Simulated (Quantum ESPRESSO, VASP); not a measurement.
Input for VASP

File KPOINTS:
```
Automatic mesh
0
Gamma
3 3 4
0 0 0
```

**INCAR**
```
SYSTEM = FeTe2
PREC = Accurate
ENCUT = 300
EDIFF = 1E-6
NELM = 100
ALGO = Normal
LREAL = .FALSE.
LASPH = .TRUE.
ISMEAR = -1
SIGMA = 0.1
LMAXMIX = 4
LWAVE = .FALSE.
LCHARG = .FALSE.
ISIF = 2
```

File POSCAR:
```
FeTe2
1
    5.2440500000     0.0000000000     0.0000000000
    0.0000000000     6.2427700000     0.0000000000
    0.0000000000     0.0000000000     3.8744600000
Fe Te
2 4
Direct
  0.0000000000   0.0000000000   0.0000000000
  0.5000000000   0.5000000000   0.5000000000
  0.2243300000   0.3627900000   0.0000000000
  0.7756700000   0.6372100000   0.0000000000
  0.7243300000   0.1372100000   0.5000000000
  0.2756700000   0.8627900000   0.5000000000
```

POTCAR, in this order: Fe Te (LDA.64 set). Program: vasp_std.

**Question.** Write an input for Quantum ESPRESSO that does the same calculation.

**Answer.** One input that does it (LDA (PZ), PSlibrary PAW (LDA) pseudopotentials):
```
&control
   calculation = 'scf',
   prefix = 'scf',
   outdir = './tmp/',
   pseudo_dir = './',
   tprnfor = .true.,
   tstress = .true.,
/
&system
   ibrav = 0,
   nat = 6,
   ntyp = 2,
   ecutwfc = 55,
   ecutrho = 330,
   occupations = 'smearing',
   smearing = 'fermi-dirac',
   degauss = 0.0073499,
/
&electrons
   conv_thr = 1.0d-9,
   mixing_beta = 0.4,
/
ATOMIC_SPECIES
Fe    55.8450  Fe.pz-n-kjpaw_psl.1.0.0.UPF
Te   127.6000  Te.pz-n-kjpaw_psl.1.0.0.UPF
CELL_PARAMETERS angstrom
   5.2440500000     0.0000000000     0.0000000000
   0.0000000000     6.2427700000     0.0000000000
   0.0000000000     0.0000000000     3.8744600000
ATOMIC_POSITIONS crystal
Fe    0.0000000000    0.0000000000    0.0000000000
Fe    0.5000000000    0.5000000000    0.5000000000
Te    0.2243300000    0.3627900000    0.0000000000
Te    0.7756700000    0.6372100000    0.0000000000
Te    0.7243300000    0.1372100000    0.5000000000
Te    0.2756700000    0.8627900000    0.5000000000
K_POINTS automatic
3 3 4  0 0 0
```
Both are inputs of real runs that ended normally. What can't carry over is the choice of potentials or basis and its cut-off, and each code's defaults.

VASP's LDA is the Perdew-Zunger fit; the other code's may be Perdew-Wang, which differs slightly.

The structure comes from a computed database's FeTe2 entry (Pnnm); how it stands against other phases isn't given here. The cell was not relaxed at this level, and it may have been scaled.
